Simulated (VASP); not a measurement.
Level of theory: PBE GGA with D3 dispersion (Becke-Johnson damping), VASP's PBE PAW potentials (set 64) (plane waves; VASP 6.6.1).

VASP input:

INCAR:
```
ENCUT  =  350
IBRION  =  2
GGA  =  PE   # PBE
SIGMA  =  0.1   # width (eV)
PREC  =  Normal
LMAXMIX  =  6   # l cut-off of mixed one-centre charges
ISMEAR  =  1
ALGO  =  Normal
NELM  =  100
LDIPOL  =  .True.
IVDW  =  12   # D3, Becke-Johnson
EDIFFG  =  -0.03
ISIF  =  2
LASPH  =  .True.   # aspherical one-centre terms
SYSTEM  =  WS2 on Pd
SYMPREC  =  1E-4
LWAVE  =  .True.
NSW  =  70   # most ionic steps
LCHARG  =  .False.
IDIPOL  =  3
DIPOL  =  0.5 0.5 0.5
EDIFF  =  1E-5
LREAL  =  Auto   # projection in real space or not
NELMIN  =  4
```

File KPOINTS:
```
K-points
0
G
5 5 1
```

POSCAR:
```
WS2 on Pd
1.0
  5.4559600000   0.0000000000   0.0000000000
 -2.7279800000   4.7250000000   0.0000000000
  0.0000000000   0.0000000000  27.7915980000
Pd W S
16 3 6
Cartesian
  0.0000000000   0.0000000000   7.5000073859
  0.0000027280   1.5749984250   9.7459020034
  1.3639872720   0.7875015750  11.9917966210
  0.0000000000   0.0000000000  14.2376912386
 -1.3639900000   2.3625000000   7.5000073859
 -1.3639872720   3.9374984250   9.7459020034
 -0.0000027280   3.1500015750  11.9917966210
 -1.3639900000   2.3625000000  14.2376912386
  2.7279800000   0.0000000000   7.5000073859
  2.7279827280   1.5749984250   9.7459020034
  4.0919672720   0.7875015750  11.9917966210
  2.7279800000   0.0000000000  14.2376912386
  1.3639900000   2.3625000000   7.5000073859
  1.3639927280   3.9374984250   9.7459020034
  2.7279772720   3.1500015750  11.9917966210
  1.3639900000   2.3625000000  14.2376912386
  1.8186542427   1.5749984250  18.7146397604
  4.5466315147   0.0000000000  18.7146397604
 -0.9093257573   3.1500015750  18.7146397604
  0.9093257573   3.1500015750  20.2915906141
  0.9093257573   3.1500015750  17.1376889067
  3.6373057573   1.5749984250  20.2915906141
  3.6373057573   1.5749984250  17.1376889067
  0.9093284853   0.0000000000  20.2915906141
  0.9093284853   0.0000000000  17.1376889067
```

POTCAR, in this order: Pd W S (PBE.64 set). Program: vasp_std.

The resulting files:

**OSZICAR**
```
...
DAV:   1    -0.150729876900E+03    0.14118E+00   -0.95342E+01  1280   0.227E+01    0.194E+00
DAV:   2    -0.151418332827E+03   -0.68846E+00   -0.36851E+00  1480   0.669E+00    0.800E+00
DAV:   3    -0.150986839212E+03    0.43149E+00   -0.32417E+00  1520   0.759E+00    0.422E+00
DAV:   4    -0.150901359331E+03    0.85480E-01   -0.12907E+00  1600   0.419E+00    0.277E+00
DAV:   5    -0.150854139105E+03    0.47220E-01   -0.17137E-01  1512   0.177E+00    0.122E+00
DAV:   6    -0.150851120537E+03    0.30186E-02   -0.73497E-02  1504   0.111E+00    0.111E+00
DAV:   7    -0.150846012320E+03    0.51082E-02   -0.62088E-02  1648   0.953E-01    0.642E-01
DAV:   8    -0.150847221447E+03   -0.12091E-02   -0.52044E-02  1624   0.979E-01    0.782E-01
DAV:   9    -0.150844421190E+03    0.28003E-02   -0.10603E-02  1448   0.456E-01    0.522E-01
DAV:  10    -0.150842221108E+03    0.22001E-02   -0.86906E-03  1560   0.380E-01    0.140E-01
DAV:  11    -0.150842500177E+03   -0.27907E-03   -0.25864E-03  1520   0.189E-01    0.159E-01
DAV:  12    -0.150842302586E+03    0.19759E-03   -0.68961E-04  1456   0.126E-01    0.975E-02
DAV:  13    -0.150842276113E+03    0.26473E-04   -0.14213E-04  1464   0.471E-02    0.687E-02
DAV:  14    -0.150842293181E+03   -0.17069E-04   -0.17896E-05   752   0.223E-02    0.649E-02
DAV:  15    -0.150842273471E+03    0.19711E-04   -0.61973E-05   824   0.334E-02    0.336E-02
DAV:  16    -0.150842274767E+03   -0.12960E-05   -0.24213E-05   832   0.220E-02
  24 F= -.16370769E+03 E0= -.16369946E+03  d E =-.654807E-01
       N       E                     dE             d eps       ncg     rms          rms(c)
DAV:   1    -0.150845678301E+03   -0.34048E-02   -0.17936E+00  1280   0.320E+00    0.441E-01
DAV:   2    -0.150851609371E+03   -0.59311E-02   -0.47831E-02  1456   0.738E-01    0.637E-01
DAV:   3    -0.150880050858E+03   -0.28441E-01   -0.22396E-01  1672   0.162E+00    0.190E+00
DAV:   4    -0.150849785629E+03    0.30265E-01   -0.14002E-01  1760   0.126E+00    0.528E-01
DAV:   5    -0.150848685689E+03    0.10999E-02   -0.86669E-03  1600   0.358E-01    0.287E-01
DAV:   6    -0.150849031279E+03   -0.34559E-03   -0.32496E-03  1576   0.252E-01    0.262E-01
DAV:   7    -0.150848773128E+03    0.25815E-03   -0.32482E-03  1520   0.266E-01    0.163E-01
DAV:   8    -0.150848693033E+03    0.80094E-04   -0.11404E-03  1576   0.172E-01    0.764E-02
DAV:   9    -0.150848650382E+03    0.42651E-04   -0.43507E-04  1528   0.105E-01    0.551E-02
DAV:  10    -0.150848652297E+03   -0.19148E-05   -0.49000E-05  1120   0.341E-02
  25 F= -.16371902E+03 E0= -.16371081E+03  d E =-.113285E-01
       N       E                     dE             d eps       ncg     rms          rms(c)
DAV:   1    -0.150841002140E+03    0.76482E-02   -0.41644E+00  1280   0.488E+00    0.676E-01
DAV:   2    -0.150853977702E+03   -0.12976E-01   -0.10727E-01  1464   0.110E+00    0.927E-01
DAV:   3    -0.150923004526E+03   -0.69027E-01   -0.50078E-01  1664   0.246E+00    0.294E+00
DAV:   4    -0.150851128175E+03    0.71876E-01   -0.32674E-01  1728   0.196E+00    0.821E-01
DAV:   5    -0.150848198977E+03    0.29292E-02   -0.23548E-02  1632   0.573E-01    0.447E-01
DAV:   6    -0.150848843999E+03   -0.64502E-03   -0.78781E-03  1608   0.402E-01    0.398E-01
DAV:   7    -0.150848229640E+03    0.61436E-03   -0.70306E-03  1544   0.409E-01    0.251E-01
DAV:   8    -0.150848058134E+03    0.17151E-03   -0.29040E-03  1552   0.279E-01    0.134E-01
DAV:   9    -0.150847954148E+03    0.10399E-03   -0.91503E-04  1520   0.165E-01    0.104E-01
DAV:  10    -0.150847940181E+03    0.13967E-04   -0.15212E-04  1544   0.581E-02    0.906E-02
DAV:  11    -0.150847870743E+03    0.69438E-04   -0.26381E-04  1480   0.664E-02    0.330E-02
DAV:  12    -0.150847896465E+03   -0.25722E-04   -0.13372E-04  1040   0.463E-02    0.417E-02
DAV:  13    -0.150847881508E+03    0.14957E-04   -0.63986E-05   840   0.334E-02    0.124E-02
DAV:  14    -0.150847883141E+03   -0.16333E-05   -0.99687E-06   760   0.111E-02
  26 F= -.16372585E+03 E0= -.16371752E+03  d E =-.181510E-01
       N       E                     dE             d eps       ncg     rms          rms(c)
DAV:   1    -0.150848448602E+03   -0.56709E-03   -0.62785E-01  1280   0.189E+00    0.220E-01
DAV:   2    -0.150849469126E+03   -0.10205E-02   -0.10741E-02  1456   0.326E-01    0.181E-01
DAV:   3    -0.150852253367E+03   -0.27842E-02   -0.14692E-02  1648   0.477E-01    0.620E-01
DAV:   4    -0.150850579357E+03    0.16740E-02   -0.28340E-02  1712   0.549E-01    0.406E-01
DAV:   5    -0.150849190881E+03    0.13885E-02   -0.51253E-03  1608   0.255E-01    0.840E-02
DAV:   6    -0.150849441655E+03   -0.25077E-03   -0.75389E-04  1552   0.125E-01    0.144E-01
DAV:   7    -0.150849254643E+03    0.18701E-03   -0.76206E-04  1536   0.129E-01    0.327E-02
DAV:   8    -0.150849286821E+03   -0.32179E-04   -0.11680E-04  1368   0.532E-02    0.340E-02
DAV:   9    -0.150849275250E+03    0.11572E-04   -0.47185E-05   936   0.353E-02    0.131E-02
DAV:  10    -0.150849276087E+03   -0.83778E-06   -0.84243E-06   736   0.117E-02
  27 F= -.16372851E+03 E0= -.16372008E+03  d E =-.266032E-02
       N       E                     dE             d eps       ncg     rms          rms(c)
DAV:   1    -0.150848595860E+03    0.67939E-03   -0.25690E-01  1280   0.121E+00    0.144E-01
DAV:   2    -0.150849226203E+03   -0.63034E-03   -0.53960E-03  1456   0.239E-01    0.192E-01
DAV:   3    -0.150852958669E+03   -0.37325E-02   -0.26258E-02  1696   0.557E-01    0.674E-01
DAV:   4    -0.150848966693E+03    0.39920E-02   -0.16428E-02  1848   0.453E-01    0.177E-01
DAV:   5    -0.150848896676E+03    0.70017E-04   -0.81247E-04  1512   0.116E-01    0.567E-02
DAV:   6    -0.150848979090E+03   -0.82414E-04   -0.23558E-04  1464   0.652E-02    0.821E-02
DAV:   7    -0.150848941747E+03    0.37343E-04   -0.24497E-04  1400   0.679E-02    0.409E-02
DAV:   8    -0.150848942551E+03   -0.80428E-06   -0.14846E-04  1032   0.512E-02    0.288E-02
DAV:   9    -0.150848937945E+03    0.46059E-05   -0.24006E-05   768   0.265E-02
  28 F= -.16372898E+03 E0= -.16372053E+03  d E =-.313627E-02
       N       E                     dE             d eps       ncg     rms          rms(c)
DAV:   1    -0.150849021995E+03   -0.79444E-04   -0.24348E-01  1280   0.116E+00    0.133E-01
DAV:   2    -0.150850156017E+03   -0.11340E-02   -0.73833E-03  1448   0.291E-01    0.328E-01
DAV:   3    -0.150850644749E+03   -0.48873E-03   -0.18431E-02  1664   0.464E-01    0.394E-01
DAV:   4    -0.150849314377E+03    0.13304E-02   -0.67970E-03  1728   0.288E-01    0.994E-02
DAV:   5    -0.150849369145E+03   -0.54768E-04   -0.32828E-04  1480   0.779E-02    0.675E-02
DAV:   6    -0.150849379632E+03   -0.10487E-04   -0.45440E-04  1536   0.912E-02    0.692E-02
DAV:   7    -0.150849368520E+03    0.11112E-04   -0.16559E-04  1392   0.594E-02    0.424E-02
DAV:   8    -0.150849351085E+03    0.17435E-04   -0.11797E-04  1088   0.494E-02    0.197E-02
DAV:   9    -0.150849353549E+03   -0.24639E-05   -0.15466E-05   744   0.188E-02
  29 F= -.16372978E+03 E0= -.16372123E+03  d E =-.799817E-03
       N       E                     dE             d eps       ncg     rms          rms(c)
DAV:   1    -0.150848646918E+03    0.70417E-03   -0.42964E-01  1280   0.154E+00    0.177E-01
DAV:   2    -0.150849488040E+03   -0.84112E-03   -0.81877E-03  1416   0.285E-01    0.205E-01
DAV:   3    -0.150855740289E+03   -0.62522E-02   -0.39528E-02  1760   0.669E-01    0.849E-01
DAV:   4    -0.150849122431E+03    0.66179E-02   -0.30846E-02  1920   0.611E-01    0.165E-01
DAV:   5    -0.150849234965E+03   -0.11253E-03   -0.60991E-04  1488   0.992E-02    0.811E-02
DAV:   6    -0.150849312926E+03   -0.77961E-04   -0.84369E-04  1592   0.123E-01    0.105E-01
DAV:   7    -0.150849248511E+03    0.64415E-04   -0.36301E-04  1472   0.859E-02    0.569E-02
DAV:   8    -0.150849229845E+03    0.18666E-04   -0.14183E-04  1328   0.551E-02    0.238E-02
DAV:   9    -0.150849232681E+03   -0.28353E-05   -0.36883E-05   840   0.283E-02
  30 F= -.16373017E+03 E0= -.16372150E+03  d E =-.119087E-02
```

File OUTCAR:
```
------------------------ aborting loop because EDIFF is reached ----------------------------------------
 Edisp (eV)  -12.88094
  FORCE on cell =-STRESS in cart. coord.  units (eV):
  Direction    XX          YY          ZZ          XY          YZ          ZX
  --------------------------------------------------------------------------------------
  Total      -4.30565    -4.30565    -1.66196     0.00000     0.00000     0.00000
  in kB      -9.62860    -9.62860    -3.71660     0.00001     0.00000     0.00000
  external pressure =       -7.66 kB  Pullay stress =        0.00 kB
  volume of cell :      716.45
      direct lattice vectors                 reciprocal lattice vectors
     5.455960000  0.000000000  0.000000000     0.183285801  0.105820106  0.000000000
    -2.727980000  4.725000000  0.000000000     0.000000000  0.211640212  0.000000000
     0.000000000  0.000000000 27.791598000     0.000000000  0.000000000  0.035982098
 POSITION                                       TOTAL-FORCE (eV/Angst)
 -----------------------------------------------------------------------------------
      5.45564      0.00005      7.62784        -0.001709      0.002346      0.002282
      0.00000      1.57500      9.93156         0.000000     -0.000000     -0.004266
      1.37057      0.80426     12.20723         0.002792     -0.001218     -0.017986
      0.04174      0.00086     14.50635        -0.000876     -0.000375      0.001392
     -1.36378      2.36275      7.62784         0.002886      0.000307      0.002282
     -1.36612      3.93882      9.93474        -0.000466      0.001799     -0.015079
     -0.01781      3.14733     12.20723        -0.000341      0.003027     -0.017986
      4.07184      2.32592     14.50635         0.000113      0.000946      0.001392
      2.72798      0.00000      7.63939         0.000000     -0.000000      0.010561
      2.73020      1.57618      9.93474         0.001791     -0.000496     -0.015079
      4.10319      0.77342     12.20723        -0.002451     -0.001809     -0.017986
      2.72798      0.00000     14.48709         0.000000     -0.000000     -0.000198
      1.36410      2.36220      7.62784        -0.001177     -0.002652      0.002282
      1.36391      3.93499      9.93474        -0.001325     -0.001303     -0.015079
      2.72798      3.15000     12.20323         0.000000     -0.000000     -0.019632
      1.34238      2.39822     14.50635         0.000763     -0.000571      0.001392
      1.81880      1.57433     18.36549         0.003572     -0.005228      0.009001
      4.54598      0.00021     18.36549        -0.006314     -0.000479      0.009001
     -0.90882      3.15046     18.36549         0.002742      0.005707      0.009001
      0.90975      3.14915     19.93996         0.003769     -0.006018      0.018560
      0.91234      3.14448     16.77575        -0.000739      0.002981      0.006342
      3.63783      1.57579     19.93996         0.003327      0.006273      0.018560
      3.64058      1.58037     16.77575        -0.002212     -0.002131      0.006342
      0.90838      0.00006     19.93996        -0.007096     -0.000256      0.018560
      0.90304      0.00015     16.77575         0.002951     -0.000850      0.006342
 -----------------------------------------------------------------------------------
    total drift:                                0.000023      0.000022     -0.059144
  FREE ENERGIE OF THE ION-ELECTRON SYSTEM (eV)
  ---------------------------------------------------
  free  energy   TOTEN  =      -163.7301728844 eV

  energy  without entropy=     -163.7041677557  energy(sigma->0) =     -163.72150451

 reached required accuracy - stopping structural energy minimisation
```
(Selected blocks of OUTCAR.)

**CONTCAR**
```
WS2 on Pd
   1.00000000000000
     5.4559600000000001    0.0000000000000000    0.0000000000000000
    -2.7279800000000001    4.7249999999999996    0.0000000000000000
     0.0000000000000000    0.0000000000000000   27.7915980000000005
  Pd              W               S
    16     3     6
Direct
     0.9999479830252693    0.0000116049256607    0.2744656078767780
     0.1666669999999968    0.3333330000000032    0.3573584843786302
     0.3363133568241113    0.1702134470599264    0.4392416818495802
     0.0077418321316736    0.0001813723529078    0.5219688308507662
     0.0000636219003916    0.5000520169747307    0.2744656078767780
     0.1664161188111503    0.8336135831685910    0.3574729073711267
     0.3297865529400735    0.6661009097641754    0.4392416818495802
     0.9924395402212345    0.4922581678683264    0.5219688308507662
     0.5000000000000000    0.0000000000000000    0.2748812256249451
     0.6671984643574315    0.3335838811888499    0.3574729073711267
     0.8338990902358246    0.1636866431758889    0.4392416818495802
     0.5000000000000000    0.0000000000000000    0.5212760692604654
     0.4999883950743394    0.4999363780996083    0.2744656078767780
     0.6663864168314090    0.8328015356425685    0.3574729073711267
     0.8333330000000032    0.6666669999999968    0.4390979473189248
     0.4998186276470920    0.5075604597787655    0.5219688308507662
     0.4999562472893816    0.3331916647668231    0.6608287818373716
     0.8332354174774410    0.0000437527106182    0.6608287818373716
     0.1668083352331769    0.6667645825225590    0.6608287818373716
     0.4999883286825558    0.6664868780444764    0.7174816281250193
     0.4999675175487202    0.6654977785996962    0.6036266532283652
     0.8335131219555236    0.3335014506380795    0.7174816281250193
     0.8345022214003038    0.3344697389490241    0.6036266532283652
     0.1664985493619205    0.0000116713174441    0.7174816281250193
     0.1655302610509760    0.0000324824512799    0.6036266532283652
```

The cell is a stack of two materials on one in-plane lattice.
